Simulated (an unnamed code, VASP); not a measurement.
**SnHSeS: VASP beside the unnamed code**

```
Sn S Se H
1.0
     3.67026    0.00000    0.00000
    -1.83513    3.17854    0.00000
     0.00000    0.00000   20.33300
Sn S Se H
1 1 1 1
Direct
  0.00000 0.00000 0.28263
  0.33333 0.66667 0.36065
  0.33333 0.66667 0.19672
  0.11111 0.88889 0.43491
```

Alike in both runs: task single point; functional PBE; dispersion D3(BJ); k mesh 9 × 9 × 1; occupations gaussian, width 0.05 eV; collinear spin.

```csv
,VASP,unnamed code
version,VASP 6.6.1,unnamed code
potentials or method,"VASP PAW PBE potentials, release 64 (Sn_d, S, Se, H)","scalar-relativistic, plane waves, PAW"
plane-wave cutoff (eV),520,420
valence electrons in the cell,27,37
```

|  | VASP | unnamed code | unnamed code less VASP |
| --- | --- | --- | --- |
| gap on the k mesh at the Fermi level (eV) | none | none | - |
| rms of the force components (eV/Å) | 0.993 | 0.994 | +0.0009 |
| net moment per atom (μB) | 0.07 | 0.07 | -0.001 |
| size of the moment on the site where the two differ most (μB) | 0.08 | 0.13 | +0.055 |
| work function, face that differs most (eV) | 5.30 | 5.30 | -0.006 |

Site moments also hang on the region over which each program counts them. Atom by atom the forces differ by 0.004 eV/Å (rms over components). A gap of «none» marks a metal or a gap that the smearing closes. The two sets of potentials don't hold the same shells in valence.

Run times:

|  | VASP | unnamed code |
| --- | --- | --- |
| wall time | not given | 45 s |
| run on | 1 core | 1 thread |
| processor | AMD EPYC 9R45 (Zen 5) | Arm Neoverse V2 |
| launch command | `mpirun -np 1 vasp_std > vasp.out` | `dft run input.yaml --threads 1 --pin off --max-ram 3072MiB --backend cpu --events-out ev --progress --plain --runs-dir out` |

Each time is that of a single run on a host shared with other jobs, which can slow it. A time includes anything else that the run computed. The unnamed code was a development build. These times show the scale of the cost.
